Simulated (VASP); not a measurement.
# CrBrO (Pmmn) in VASP: single point with r2SCAN

Aim: the single point of CrBrO with r2SCAN.

Everything below comes from runs of VASP 6.6.1. Logs are shortened: lines on timing, memory, paths and dates and some standing lists are left out, and cuts for length are marked.

## Step 1: The cell of the first run

It takes space group Pmmn (No. 59, orthorhombic). Conventional cell: a = 3.705 Å, b = 3.715 Å, c = 7.872 Å, α = 90.00°, β = 90.00°, γ = 90.00°. Cr (site symmetry mm2) has 4 O at 1.86 to 2.12 Å and 2 Br at 2.59 Å within 2.6 Å. Within 2.5 Å of O (site symmetry mm2) lie 4 Cr at 1.86 to 2.12 Å. Within 3.5 Å of Br (site symmetry mm2) lie 4 Cr at 2.59 to 3.45 Å and 5 O at 2.83 to 3.23 Å.

## Step 2: Single point, r2SCAN

POSCAR

```
CrBrO
1.0
    3.7152533900      0.0000000000      0.0000000000
    0.0000000000      3.7049901300      0.0000000000
    0.0000000000      0.0000000000      7.8718209900
Cr O Br
2 2 2
Direct
    0.0000000000      0.5000000000      0.0700000000
    0.5000000000      0.0000000000      0.9300000000
    0.0000000000      0.0000000000      0.9400000000
    0.5000000000      0.5000000000      0.0600000000
    0.0000000000      0.0000000000      0.3000000000
    0.5000000000      0.5000000000      0.7000000000
```

INCAR.step1

```
SYSTEM = CrBrO
ALGO = Normal
EDIFF = 1E-4
ENCUT = 520
GGA = PE
ISMEAR = -1
LASPH = .TRUE.
LCHARG = .FALSE.
LREAL = .FALSE.
LWAVE = .TRUE.
NBANDS = 34
NELM = 60
PREC = Accurate
SIGMA = 0.104
```

INCAR.step2

```
SYSTEM = CrBrO
ALGO = Normal
EDIFF = 1E-6
ENCUT = 520
ISIF = 2
ISMEAR = -1
ISTART = 1
LASPH = .TRUE.
LCHARG = .FALSE.
LMIXTAU = .TRUE.
LREAL = .FALSE.
LWAVE = .FALSE.
METAGGA = R2SCAN
NBANDS = 34
NELM = 60
PREC = Accurate
SIGMA = 0.104
```

KPOINTS

```
k-points
0
G
  9 9 5
  0 0 0
```

Potentials or basis: VASP PAW PBE potentials, release 64 (Cr_pv, O, Br).

Run with:

```
$ cat potpaw_PBE.64/Cr_pv/POTCAR potpaw_PBE.64/O/POTCAR potpaw_PBE.64/Br/POTCAR > POTCAR
$ cp INCAR.step1 INCAR
$ mpirun -np 1 vasp_std > vasp.out
$ cp INCAR.step2 INCAR
$ mpirun -np 1 vasp_std > vasp.out
```

OUTCAR:

```text
SYSTEM = CrBrO
   EDIFF = 1E-6
   ENCUT = 520
   ISIF = 2
   ISMEAR = -1
   ISTART = 1
   LASPH = .TRUE.
   LREAL = .FALSE.
   METAGGA = R2SCAN
   NELM = 60
   PREC = Accurate

 ion  position               nearest neighbor table
   1  0.000  0.500  0.070-   4 1.86   4 1.86   3 2.12   3 2.12   5 2.59   5 2.59   2 2.85   2 2.85
                             2 2.85   2 2.85
   2  0.500  0.000  0.930-   3 1.86   3 1.86   4 2.12   4 2.12   6 2.59   6 2.59   1 2.85   1 2.85
                             1 2.85   1 2.85
   3  0.000  0.000  0.940-   2 1.86   2 1.86   1 2.12   1 2.12
   4  0.500  0.500  0.060-   1 1.86   1 1.86   2 2.12   2 2.12
   5  0.000  0.000  0.300-   1 2.59   1 2.59
   6  0.500  0.500  0.700-   2 2.59   2 2.59

  LATTYP: Found a simple orthorhombic cell.
 ALAT       =     3.7049901300
 B/A-ratio  =     1.0027701180
 C/A-ratio  =     2.1246537005

  Lattice vectors:

 A1 = (   0.0000000000,  -3.7049901300,   0.0000000000)
 A2 = (   3.7152533900,   0.0000000000,   0.0000000000)
 A3 = (   0.0000000000,   0.0000000000,   7.8718209900)

Analysis of symmetry for initial positions (statically):
=====================================================================
 Subroutine PRICEL returns:
 Original cell was already a primitive cell.

 Routine SETGRP: Setting up the symmetry group for a
 simple orthorhombic supercell.

 Subroutine GETGRP returns: Found  8 space group operations
 (whereof  4 operations were pure point group operations)
 out of a pool of  8 trial point group operations.

The static configuration has the point symmetry C_2v.
 The point group associated with its full space group is D_2h.

Analysis of symmetry for dynamics (positions and initial velocities):
=====================================================================
 Subroutine PRICEL returns:
 Original cell was already a primitive cell.

 Routine SETGRP: Setting up the symmetry group for a
 simple orthorhombic supercell.

 Subroutine GETGRP returns: Found  8 space group operations
 (whereof  4 operations were pure point group operations)
 out of a pool of  8 trial point group operations.

The dynamic configuration has the point symmetry C_2v.
 The point group associated with its full space group is D_2h.

 Subroutine INISYM returns: Found  8 space group operations
 (whereof  4 operations are pure point group operations),
 and found     1 'primitive' translations

----------------------------------------------------------------------------------------

                                     Primitive cell

  volume of cell :     108.3554

  direct lattice vectors                    reciprocal lattice vectors
     3.715253390  0.000000000  0.000000000     0.269160645  0.000000000  0.000000000
     0.000000000  3.704990130  0.000000000     0.000000000  0.269906252  0.000000000
     0.000000000  0.000000000  7.871820990     0.000000000  0.000000000  0.127035409

  length of vectors
     3.715253390  3.704990130  7.871820990     0.269160645  0.269906252  0.127035409

  position of ions in fractional coordinates (direct lattice)
     0.000000000  0.500000000  0.070000000
     0.500000000  0.000000000  0.930000000
     0.000000000  0.000000000  0.940000000
     0.500000000  0.500000000  0.060000000
     0.000000000  0.000000000  0.300000000
     0.500000000  0.500000000  0.700000000

  ion indices of the primitive-cell ions
   primitive index   ion index
                 1           1
                 2           2
                 3           3
                 4           4
                 5           5
                 6           6

----------------------------------------------------------------------------------------

 KPOINTS: k-points

Automatic generation of k-mesh.
 Grid dimensions read from file:
 generate k-points for:    9    9    5

 Generating k-lattice:

  Cartesian coordinates                     Fractional coordinates (reciprocal lattice)
     0.029906738  0.000000000  0.000000000     0.111111111  0.000000000  0.000000000
     0.000000000  0.029989584  0.000000000     0.000000000  0.111111111  0.000000000
     0.000000000  0.000000000  0.025407082     0.000000000  0.000000000  0.200000000

  Length of vectors
     0.029906738  0.029989584  0.025407082

  Shift w.r.t. Gamma in fractional coordinates (k-lattice)
     0.000000000  0.000000000  0.000000000

 Subroutine IBZKPT returns following result:
 ===========================================

 Found     75 irreducible k-points:

 Following reciprocal coordinates:
            Coordinates               Weight
  0.000000  0.000000  0.000000      1.000000
  0.111111  0.000000  0.000000      2.000000
  0.222222  0.000000  0.000000      2.000000
  0.333333  0.000000  0.000000      2.000000
  0.444444  0.000000  0.000000      2.000000
  0.000000  0.111111  0.000000      2.000000
[... 16 lines left out ...]
  0.222222  0.444444  0.000000      4.000000
  0.333333  0.444444  0.000000      4.000000
 [... further k-points ...]
   k-points           NKPTS =     75   k-points in BZ     NKDIM =     75   number of bands    NBANDS=     34
   number of dos      NEDOS =    301   number of ions     NIONS =      6
   total plane-waves  NPLWV =  47040
   dimension x,y,z NGX =    28 NGY =   28 NGZ =   60
   dimension x,y,z NGXF=    56 NGYF=   56 NGZF=  120
   ions per type =               2   2   2
   NGX,Y,Z   is equivalent  to a cutoff of  12.53, 12.56, 12.67 a.u.
   NGXF,Y,Z  is equivalent  to a cutoff of  25.06, 25.13, 25.34 a.u.
 SYSTEM =  CrBrO
   PREC   = accura    normal or accurate (medium, high low for compatibility)
   ISTART =      1    job   : 0-new  1-cont  2-samecut
   ICHARG =      0    charge: 1-file 2-atom 10-const
   ISPIN  =      1    spin polarized calculation?
   LNONCOLLINEAR =      F non collinear calculations
   LSORBIT =      F    spin-orbit coupling
   LASPH  =      T    aspherical Exc in radial PAW
   ENCUT  =  520.0 eV  38.22 Ry    6.18 a.u.   6.91  6.89 14.64*2*pi/ulx,y,z
   NELM   =     60;   NELMIN=  2; NELMDL=  0     # of ELM steps
   EDIFF  = 0.1E-05   stopping-criterion for ELM
   LREAL  =      F    real-space projection
   EDIFFG = 0.1E-04   stopping-criterion for IOM
   NSW    =      0    number of steps for IOM
   IBRION =     -1    ionic relax: 0-MD 1-quasi-New 2-CG
   NFREE  =      0    steps in history (QN), initial steepest desc. (CG)
   ISIF   =      2    stress and relaxation
   ISYM   =      2    0-nonsym 1-usesym 2-fastsym
   POTIM  = 0.5000    time-step for ionic-motion
   TEBEG  =    0.0;   TEEND  =   0.0 temperature during run
   PSTRESS=    0.0 pullay stress
   NELECT =      50.0000    total number of electrons
   NUPDOWN=      -1.0000    fix difference up-down
   EMIN   =  10.00;   EMAX   =-10.00  energy-range for DOS
   EFERMI =   0.00;   METHOD = LEGACY
   ISMEAR =    -1;   SIGMA  =   0.10  broadening in eV -4-tet -1-fermi 0-gaus
   EFERMI_NEDOS =   21; number of points for ismear=-14 and -15
   IALGO  =     38    algorithm
   IMIX   =      4    mixing-type and parameters
     AMIX     =   0.40;   BMIX     =  1.00
     AMIX_MAG =   1.60;   BMIX_MAG =  1.00
  volume/ion in A,a.u.               =      18.06       121.87
  Fermi-wavevector in a.u.,A,eV,Ry     =   1.265070  2.390636 21.774797  1.600402
  Thomas-Fermi vector in A             =   2.398342
   LORBIT       =      0    0 simple, 1 ext, 2 COOP (PROOUT), +10 PAW based schemes
   METAGGA = R2SCAN    functional components
   LHFCALC =     F    Hartree Fock is set to
   AEXX    =    0.0000 exact exchange contribution
   IVDW    =     0    specifies the selected vdW correction
   LEPSILON=     F    determine dielectric tensor
   LRPA    =     F    only Hartree local field effects (RPA)
 non-spin polarized calculation
  energy-cutoff  :      520.00
  volume of cell :      108.36
 maximum number of plane-waves:      2944
 NGX is ok and might be reduce to    28
   NGX = 13   NGY = 13   NGZ = 29

 number of electron      49.9999999 magnetization

 Free energy of the ion-electron system (eV)
  ---------------------------------------------------
  ext. energy  EPLUGINS =         0.00000000
  ---------------------------------------------------
  free energy    TOTEN  =       -74.41335609 eV

  energy without entropy =      -74.17396726  energy(sigma->0) =      -74.29366167

 E-fermi :   3.2281     XC(G=0): -10.1174

 val. band max:        3.2248431293   @ k =   0.0000   0.4444   0.4000
 cond. band min:       3.2283811032   @ k =   0.0000   0.4444   0.2000
 fundamental gap:      0.0035379739
 Fermi energy:         3.2281496358

 k-point     1 :       0.0000    0.0000    0.0000
  band No.  band energies     occupation
      1     -42.6767      2.00000
      2     -42.5489      2.00000
      3     -42.1490      2.00000
      4     -42.0204      2.00000
      5     -41.8920      2.00000
      6     -41.8648      2.00000
[... 26 lines left out ...]
     33       6.0841      0.00000
     34       6.1037      0.00000

 k-point     2 :       0.1111    0.0000    0.0000
  band No.  band energies     occupation
      1     -42.6767      2.00000
      2     -42.5569      2.00000
      3     -42.1450      2.00000
      4     -42.0241      2.00000
      5     -41.8904      2.00000
      6     -41.8650      2.00000
[... 26 lines left out ...]
     33       6.1095      0.00000
     34       6.1299      0.00000

 k-point     3 :       0.2222    0.0000    0.0000
  band No.  band energies     occupation
      1     -42.6755      2.00000
      2     -42.5782      2.00000
      3     -42.1334      2.00000
      4     -42.0349      2.00000
      5     -41.8860      2.00000
      6     -41.8656      2.00000
[... 26 lines left out ...]
     33       6.1892      0.00000
     34       6.2308      0.00000
[... 704 lines left out ...]
 k-point    23 :       0.2222    0.4444    0.0000
  band No.  band energies     occupation
      1     -42.6402      2.00000
      2     -42.6234      2.00000
      3     -42.1061      2.00000
      4     -42.0892      2.00000
      5     -41.8710      2.00000
      6     -41.8678      2.00000
[... 26 lines left out ...]
     33       6.2445      0.00000
     34       6.2524      0.00000

 k-point    24 :       0.3333    0.4444    0.0000
  band No.  band energies     occupation
      1     -42.6526      2.00000
      2     -42.6418      2.00000
      3     -42.0936      2.00000
      4     -42.0821      2.00000
      5     -41.8736      2.00000
      6     -41.8711      2.00000
[... 26 lines left out ...]
     33       6.5150      0.00000
     34       6.5530      0.00000

 [... further k-points ...]
[... 5 lines left out ...]
  --------------------------------------------------------------------------------------
  -------------------------------------------------------------------------------------
  Total        0.0337224     -8.7600142      0.5058248      0.0000000      0.0000000      0.0000000
  in kB        0.4986296   -129.5283070      7.4792842      0.0000000      0.0000000      0.0000000
  external PRESSURE =     -40.5167977 kB  Pullay stress =       0.0000000 kB

 VOLUME and BASIS-vectors are now :
 -----------------------------------------------------------------------------
  energy-cutoff  :      520.00
  volume of cell :      108.36
      direct lattice vectors                 reciprocal lattice vectors
     3.715253390  0.000000000  0.000000000     0.269160645  0.000000000  0.000000000
     0.000000000  3.704990130  0.000000000     0.000000000  0.269906252  0.000000000
     0.000000000  0.000000000  7.871820990     0.000000000  0.000000000  0.127035409

 POSITION                                       TOTAL-FORCE (eV/Angst)
 -----------------------------------------------------------------------------------
      0.00000      1.85250      0.55103         0.000000      0.000000      1.281927
      1.85763      0.00000      7.32079         0.000000      0.000000     -1.281927
      0.00000      0.00000      7.39951         0.000000      0.000000     -0.503538
      1.85763      1.85250      0.47231         0.000000      0.000000      0.503538
      0.00000      0.00000      2.36155         0.000000      0.000000     -0.244113
      1.85763      1.85250      5.51027         0.000000      0.000000      0.244113
 -----------------------------------------------------------------------------------
    total drift:                                0.000000     -0.000000     -0.000000

  FREE ENERGIE OF THE ION-ELECTRON SYSTEM (eV)
  ---------------------------------------------------
  free  energy   TOTEN  =       -74.4133560883 eV

  energy  without entropy=      -74.1739672616  energy(sigma->0) =      -74.29366167
```

Run time: 12 min. Hardware: 1 thread of Intel Xeon Platinum 8488C (Sapphire Rapids), shared host; peak memory 0.38 GiB.

What came out:

| Quantity | Value |
| --- | --- |
| Free energy | -74.4134 eV |
| Pressure | -4.1 GPa |
| Largest force | 1.282 eV/Å |
| Band gap on the k mesh | zero (bands 25 and 26 overlap by 0.91 eV) |

Forces on the atoms (eV/Å):
```
Cr   0.000  0.000  1.282
Cr   0.000  0.000 -1.282
O    0.000  0.000 -0.504
O    0.000  0.000  0.504
Br   0.000  0.000 -0.244
Br   0.000  0.000  0.244
```

Stress tensor (GPa, compression positive):
```
  0.05   0.00   0.00
  0.00 -12.95   0.00
  0.00   0.00   0.75
```

Caveat: the stress differs along the axes, from -13 to 1 GPa; the PAW data sets were made with another functional, which shifts forces and pressure a little; the run has no spin polarisation; semilocal functionals often make such compounds metallic where correlation or magnetic order opens a gap, which also shifts bond lengths.
